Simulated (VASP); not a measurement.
# CsLaSO (P6_3mc) in VASP: single point with LDA

Aim: the single point of CsLaSO with LDA.

Program: VASP 6.6.1. These are calculated values, not measurements. Logs are shortened: lines on timing, memory, paths and dates and some standing lists are left out, and cuts for length are marked.

## 1. The cell of the first run

It takes space group P6_3mc (No. 186, hexagonal). The conventional cell has a = 4.012 Å, b = 4.012 Å, c = 15.310 Å, α = 90.00°, β = 90.00°, γ = 120.00°. Cs (site symmetry 3m) has 3 S at 3.30 Å and 3 O at 3.49 Å and 6 Cs at 4.01 Å and 3 La at 4.22 Å within 4.3 Å. La (site symmetry 3m) has 3 O at 2.49 Å and 3 S at 2.92 Å within 3.3 Å. Within 3.3 Å of O (site symmetry 3m) lie 3 La at 2.49 Å. S (site symmetry 3m) has 3 La at 2.92 Å and 3 Cs at 3.30 Å and 3 O at 3.55 Å within 3.8 Å.

## 2. Single point, LDA

Contents of INCAR:

```
PREC = Accurate
ENCUT = 520
EDIFF = 1E-6
ISMEAR = 0
SIGMA = 0.01
LREAL = F
LASPH = T
NELM = 60
ALGO = Normal
ISIF = 2
LWAVE = F
LCHARG = F
GGA = CA
NBANDS = 42
```

Contents of KPOINTS:

```
Automatic mesh
0
Gamma
  8 8 2
```

Contents of POSCAR:

```
CsLaSO
1.0
    4.0119171536      0.0000000000      0.0000000000
   -2.0059585768      3.4744221729      0.0000000000
    0.0000000000      0.0000000000     15.3101209435
Cs La O S
2 2 2 2
Direct
    0.6666666667      0.3333333333      0.2506988623
    0.3333333333      0.6666666667      0.7506988623
    0.0000000000      0.0000000000      0.4811536755
    0.0000000000      0.0000000000     -0.0188463245
    0.6666666667      0.3333333333      0.9213131633
    0.3333333333      0.6666666667      0.4213131633
    0.6666666667      0.3333333333      0.5968342989
    0.3333333333      0.6666666667      0.0968342989
```

Potentials or basis: VASP PAW LDA potentials, release 64 (Cs_sv, La, O, S).

Started as:

```console
$ cat potpaw_LDA.64/Cs_sv/POTCAR potpaw_LDA.64/La/POTCAR potpaw_LDA.64/O/POTCAR potpaw_LDA.64/S/POTCAR > POTCAR
$ mpirun -np 1 vasp_std > vasp.out
```

OUTCAR:

```text
PREC = Accurate
   ENCUT = 520
   EDIFF = 1E-6
   ISMEAR = 0
   LREAL = F
   LASPH = T
   NELM = 60
   ISIF = 2
   GGA = CA

 ion  position               nearest neighbor table
   1  0.667  0.333  0.251-
   2  0.333  0.667  0.751-
   3  0.000  0.000  0.481-   6 2.49   6 2.49   6 2.49   7 2.92   7 2.92   7 2.92
   4  0.000  0.000  0.981-   5 2.49   5 2.49   5 2.49   8 2.92   8 2.92   8 2.92
   5  0.667  0.333  0.921-   4 2.49   4 2.49   4 2.49
   6  0.333  0.667  0.421-   3 2.49   3 2.49   3 2.49
   7  0.667  0.333  0.597-   3 2.92   3 2.92   3 2.92
   8  0.333  0.667  0.097-   4 2.92   4 2.92   4 2.92

  LATTYP: Found a hexagonal cell.
 ALAT       =     4.0119171536
 C/A-ratio  =     3.8161607923

  Lattice vectors:

 A1 = (   4.0119171536,   0.0000000000,   0.0000000000)
 A2 = (  -2.0059585768,   3.4744221729,   0.0000000000)
 A3 = (   0.0000000000,   0.0000000000,  15.3101209435)

Analysis of symmetry for initial positions (statically):
=====================================================================
 Subroutine PRICEL returns:
 Original cell was already a primitive cell.

 Routine SETGRP: Setting up the symmetry group for a
 hexagonal supercell.

 Subroutine GETGRP returns: Found 12 space group operations
 (whereof  6 operations were pure point group operations)
 out of a pool of 24 trial point group operations.

The static configuration has the point symmetry C_3v.
 The point group associated with its full space group is C_6v.

Analysis of symmetry for dynamics (positions and initial velocities):
=====================================================================
 Subroutine PRICEL returns:
 Original cell was already a primitive cell.

 Routine SETGRP: Setting up the symmetry group for a
 hexagonal supercell.

 Subroutine GETGRP returns: Found 12 space group operations
 (whereof  6 operations were pure point group operations)
 out of a pool of 24 trial point group operations.

The dynamic configuration has the point symmetry C_3v.
 The point group associated with its full space group is C_6v.

 Subroutine INISYM returns: Found 12 space group operations
 (whereof  6 operations are pure point group operations),
 and found     1 'primitive' translations

----------------------------------------------------------------------------------------

                                     Primitive cell

  volume of cell :     213.4092

  direct lattice vectors                    reciprocal lattice vectors
     4.011917154  0.000000000  0.000000000     0.249257390  0.143908821  0.000000000
    -2.005958577  3.474422173  0.000000000     0.000000000  0.287817643  0.000000000
     0.000000000  0.000000000 15.310120943     0.000000000  0.000000000  0.065316270

  length of vectors
     4.011917154  4.011917154 15.310120943     0.287817643  0.287817643  0.065316270

  position of ions in fractional coordinates (direct lattice)
     0.666666667  0.333333333  0.250698862
     0.333333333  0.666666667  0.750698862
     0.000000000  0.000000000  0.481153676
     0.000000000  0.000000000  0.981153676
     0.666666667  0.333333333  0.921313163
     0.333333333  0.666666667  0.421313163
     0.666666667  0.333333333  0.596834299
     0.333333333  0.666666667  0.096834299

  ion indices of the primitive-cell ions
   primitive index   ion index
                 1           1
                 2           2
                 3           3
                 4           4
                 5           5
                 6           6
                 7           7
                 8           8

----------------------------------------------------------------------------------------

 KPOINTS: Automatic mesh

Automatic generation of k-mesh.
 Grid dimensions read from file:
 generate k-points for:    8    8    2

 Generating k-lattice:

  Cartesian coordinates                     Fractional coordinates (reciprocal lattice)
     0.031157174  0.017988603  0.000000000     0.125000000 -0.000000000  0.000000000
     0.000000000  0.035977205  0.000000000     0.000000000  0.125000000  0.000000000
     0.000000000  0.000000000  0.032658135     0.000000000  0.000000000  0.500000000

  Length of vectors
     0.035977205  0.035977205  0.032658135

  Shift w.r.t. Gamma in fractional coordinates (k-lattice)
     0.000000000  0.000000000  0.000000000

 Subroutine IBZKPT returns following result:
 ===========================================

 Found     20 irreducible k-points:

 Following reciprocal coordinates:
            Coordinates               Weight
  0.000000  0.000000  0.000000      1.000000
  0.125000  0.000000  0.000000      6.000000
  0.250000  0.000000  0.000000      6.000000
  0.375000  0.000000  0.000000      6.000000
  0.500000  0.000000  0.000000      3.000000
  0.125000  0.125000  0.000000      6.000000
[... 12 lines left out ...]
  0.250000  0.250000  0.500000      6.000000
  0.375000  0.250000  0.500000      6.000000
   k-points           NKPTS =     20   k-points in BZ     NKDIM =     20   number of bands    NBANDS=     42
   number of dos      NEDOS =    301   number of ions     NIONS =      8
   total plane-waves  NPLWV = 108000
   dimension x,y,z NGX =    30 NGY =   30 NGZ =  120
   dimension x,y,z NGXF=    60 NGYF=   60 NGZF=  240
   ions per type =               2   2   2   2
   NGX,Y,Z   is equivalent  to a cutoff of  12.43, 12.43, 13.03 a.u.
   NGXF,Y,Z  is equivalent  to a cutoff of  24.86, 24.86, 26.06 a.u.
 SYSTEM =  unknown system
   PREC   = accura    normal or accurate (medium, high low for compatibility)
   ISTART =      0    job   : 0-new  1-cont  2-samecut
   ICHARG =      2    charge: 1-file 2-atom 10-const
   ISPIN  =      1    spin polarized calculation?
   LNONCOLLINEAR =      F non collinear calculations
   LSORBIT =      F    spin-orbit coupling
   LASPH  =      T    aspherical Exc in radial PAW
   ENCUT  =  520.0 eV  38.22 Ry    6.18 a.u.   7.46  7.46 28.47*2*pi/ulx,y,z
   NELM   =     60;   NELMIN=  2; NELMDL= -5     # of ELM steps
   EDIFF  = 0.1E-05   stopping-criterion for ELM
   LREAL  =      F    real-space projection
   EDIFFG = 0.1E-04   stopping-criterion for IOM
   NSW    =      0    number of steps for IOM
   IBRION =     -1    ionic relax: 0-MD 1-quasi-New 2-CG
   NFREE  =      0    steps in history (QN), initial steepest desc. (CG)
   ISIF   =      2    stress and relaxation
   ISYM   =      2    0-nonsym 1-usesym 2-fastsym
   POTIM  = 0.5000    time-step for ionic-motion
   TEBEG  =    0.0;   TEEND  =   0.0 temperature during run
   PSTRESS=    0.0 pullay stress
   NELECT =      64.0000    total number of electrons
   NUPDOWN=      -1.0000    fix difference up-down
   EMIN   =  10.00;   EMAX   =-10.00  energy-range for DOS
   EFERMI =   0.00;   METHOD = LEGACY
   ISMEAR =     0;   SIGMA  =   0.01  broadening in eV -4-tet -1-fermi 0-gaus
   EFERMI_NEDOS =   21; number of points for ismear=-14 and -15
   IALGO  =     38    algorithm
   IMIX   =      4    mixing-type and parameters
     AMIX     =   0.40;   BMIX     =  1.00
     AMIX_MAG =   1.60;   BMIX_MAG =  1.00
  volume/ion in A,a.u.               =      26.68       180.02
  Fermi-wavevector in a.u.,A,eV,Ry     =   1.095798  2.070758 16.337507  1.200773
  Thomas-Fermi vector in A             =   2.232128
   LORBIT       =      0    0 simple, 1 ext, 2 COOP (PROOUT), +10 PAW based schemes
   GGA     = CA    functional components
   LHFCALC =     F    Hartree Fock is set to
   AEXX    =    0.0000 exact exchange contribution
   IVDW    =     0    specifies the selected vdW correction
   LEPSILON=     F    determine dielectric tensor
   LRPA    =     F    only Hartree local field effects (RPA)
 non-spin polarized calculation
 Gauss-broadening in eV      SIGMA  =   0.01
  energy-cutoff  :      520.00
  volume of cell :      213.41
 maximum number of plane-waves:      5811
 NGX is ok and might be reduce to    30
   NGX = 15   NGY = 15   NGZ = 57

 number of electron      64.0000007 magnetization

 Free energy of the ion-electron system (eV)
  ---------------------------------------------------
  ext. energy  EPLUGINS =         0.00000000
  ---------------------------------------------------
  free energy    TOTEN  =       -51.84398396 eV

  energy without entropy =      -51.84398396  energy(sigma->0) =      -51.84398396

 E-fermi :   3.4954     XC(G=0):  -9.4427

 val. band max:        3.4435218368   @ k =   0.0000   0.0000   0.0000
 cond. band min:       5.7177838260   @ k =   0.5000   0.0000   0.0000
 fundamental gap:      2.2742619892
 Fermi energy:         3.4954353050

 k-point     1 :       0.0000    0.0000    0.0000
  band No.  band energies     occupation
      1     -27.1605      2.00000
      2     -27.1605      2.00000
      3     -17.8937      2.00000
      4     -17.8926      2.00000
      5     -12.6158      2.00000
      6     -12.6060      2.00000
[... 34 lines left out ...]
     41       7.4088      0.00000
     42       7.5869      0.00000

 k-point     2 :       0.1250    0.0000    0.0000
  band No.  band energies     occupation
      1     -27.1480      2.00000
      2     -27.1480      2.00000
      3     -17.8648      2.00000
      4     -17.8639      2.00000
      5     -12.6885      2.00000
      6     -12.6829      2.00000
[... 34 lines left out ...]
     41       7.3942      0.00000
     42       7.4310      0.00000

 k-point     3 :       0.2500    0.0000    0.0000
  band No.  band energies     occupation
      1     -27.1176      2.00000
      2     -27.1176      2.00000
      3     -17.7938      2.00000
      4     -17.7933      2.00000
      5     -12.9166      2.00000
      6     -12.9161      2.00000
[... 717 lines left out ...]
      4     -17.6899      2.00000
      5     -13.2190      2.00000
      6     -13.2190      2.00000
[... 34 lines left out ...]
     41       7.4124      0.00000
     42       7.4440      0.00000

 k-point    20 :       0.3750    0.2500    0.5000
  band No.  band energies     occupation
      1     -27.0649      2.00000
      2     -27.0649      2.00000
      3     -17.6679      2.00000
      4     -17.6679      2.00000
      5     -13.2702      2.00000
      6     -13.2702      2.00000
[... 34 lines left out ...]
     41       7.3999      0.00000
     42       7.4946      0.00000

------------------------ aborting loop because EDIFF is reached ----------------------------------------

  FORCE on cell =-STRESS in cart. coord.  units (eV):
  Direction    XX          YY          ZZ          XY          YZ          ZX
  --------------------------------------------------------------------------------------
  -------------------------------------------------------------------------------------
  Total       -5.9221320     -5.9221320     -5.3468342      0.0000000      0.0000000      0.0000000
  in kB      -44.4606185    -44.4606185    -40.1415498      0.0000000      0.0000000      0.0000000
  external PRESSURE =     -43.0209289 kB  Pullay stress =       0.0000000 kB

 VOLUME and BASIS-vectors are now :
 -----------------------------------------------------------------------------
  energy-cutoff  :      520.00
  volume of cell :      213.41
      direct lattice vectors                 reciprocal lattice vectors
     4.011917154  0.000000000  0.000000000     0.249257390  0.143908821  0.000000000
    -2.005958577  3.474422173  0.000000000     0.000000000  0.287817643  0.000000000
     0.000000000  0.000000000 15.310120943     0.000000000  0.000000000  0.065316270

 POSITION                                       TOTAL-FORCE (eV/Angst)
 -----------------------------------------------------------------------------------
      2.00596      1.15814      3.83823         0.000000      0.000000     -0.050923
     -0.00000      2.31628     11.49329        -0.000000      0.000000     -0.050923
      0.00000      0.00000      7.36652         0.000000      0.000000     -0.045853
      0.00000      0.00000     15.02158        -0.000000      0.000000     -0.045853
      2.00596      1.15814     14.10542         0.000000     -0.000000      0.253943
     -0.00000      2.31628      6.45036        -0.000000      0.000000      0.253943
      2.00596      1.15814      9.13761        -0.000000      0.000000     -0.157166
     -0.00000      2.31628      1.48254         0.000000     -0.000000     -0.157166
 -----------------------------------------------------------------------------------
    total drift:                               -0.000001      0.000000      0.000185

  FREE ENERGIE OF THE ION-ELECTRON SYSTEM (eV)
  ---------------------------------------------------
  free  energy   TOTEN  =       -51.8439839564 eV

  energy  without entropy=      -51.8439839564  energy(sigma->0) =      -51.84398396
```

Wall time 2.7 min (1 thread of Intel Xeon 6975P-C (Granite Rapids), shared host); peak memory 0.37 GiB.

What came out:

```yaml
Free_energy: -51.8440 eV
Pressure: -4.3 GPa
Largest_force: 0.254 eV/Å
Band_gap_on_the_k_mesh: 2.27 eV (least direct gap 2.43 eV)
```

Forces on the atoms (eV/Å):
```
Cs   0.000  0.000 -0.051
Cs   0.000  0.000 -0.051
La   0.000  0.000 -0.046
La   0.000  0.000 -0.046
O    0.000  0.000  0.254
O    0.000  0.000  0.254
S    0.000  0.000 -0.157
S    0.000  0.000 -0.157
```

Stress tensor (GPa, compression positive):
```
-4.45  0.00  0.00
 0.00 -4.45  0.00
 0.00  0.00 -4.01
```

Caveat: the cell stands under tension; spin-orbit coupling is left out, which moves the levels of the heavy elements. A k mesh can miss the band edges.
